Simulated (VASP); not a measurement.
Level of theory: PBE GGA, VASP's PBE PAW potentials (set 64) (plane waves; VASP 6.6.1).

VASP ran on this input.

File POSCAR:
```
CdI2
1.0
  4.2250100000   0.0000000000   0.0000000000
 -2.1125050000   3.6589660000   0.0000000000
  0.0000000000   0.0000000000  35.8271980000
Cd I
5 10
Direct
  0.6666670000   0.3333330000   0.8001500000
  0.3333330000   0.6666670000   0.1998500000
  0.0000000000   0.0000000000   0.4000600000
  0.0000000000   0.0000000000   0.5999400000
  0.0000000000   0.0000000000   0.0000000000
  0.6666670000   0.3333330000   0.9526800000
  0.3333330000   0.6666670000   0.0473200000
  0.6666670000   0.3333330000   0.1525600000
  0.3333330000   0.6666670000   0.8474400000
  0.3333330000   0.6666670000   0.4473100000
  0.6666670000   0.3333330000   0.5526900000
  0.6666670000   0.3333330000   0.3526800000
  0.3333330000   0.6666670000   0.6473200000
  0.0000000000   0.0000000000   0.7528000000
  0.0000000000   0.0000000000   0.2472000000
```

**INCAR**
```
LREAL = Auto   ! projection in real space or not
GGA = PE   ! PBE
SIGMA = 0.02   ! width (eV)
PREC = Accurate
SYSTEM = CdI2
ALGO = Normal
LWAVE = .False.
ISMEAR = 0
NELM = 100   ! most electronic steps
LMAXMIX = 4   ! l cut-off of mixed one-centre charges
EDIFF = 1E-03   ! SCF stop (eV)
ISIF = 2   ! forces and stress, cell fixed
LASPH = .True.   ! aspherical one-centre terms
ENCUT = 240   ! plane-wave cut-off (eV)
LCHARG = .False.
```

File KPOINTS:
```
Automatic mesh
0
Gamma
2 2 2
0 0 0
```

POTCAR, in this order: Cd I (PBE.64 set). Program: vasp_std.

### Question
What will the output report for the number of irreducible k-points (NKPTS), largest plane-wave count, number of space-group operations, FFT grid (NGX, NGY, NGZ)?

### Answer

| Property | Value |
|---|---|
| number of irreducible k-points (NKPTS) | 4 |
| largest plane-wave count | 4735 |
| number of space-group operations | 12 |
| FFT grid (NGX, NGY, NGZ) | 24 × 24 × 192 |

The structure comes from a computed database's CdI2 entry; how it stands against other phases isn't given here. The cell was not relaxed at this level. The k-mesh is coarse (spacing up to 0.86 per Å, 2π included), so energies from this run may not be converged in it; the counts above are fixed by the setup. The run is one of a series of settings (EDIFF = 1E-03, ENCUT = 240, KPOINTS 2×2×2 Γ-centred mesh against the base run), some of them coarse on purpose.
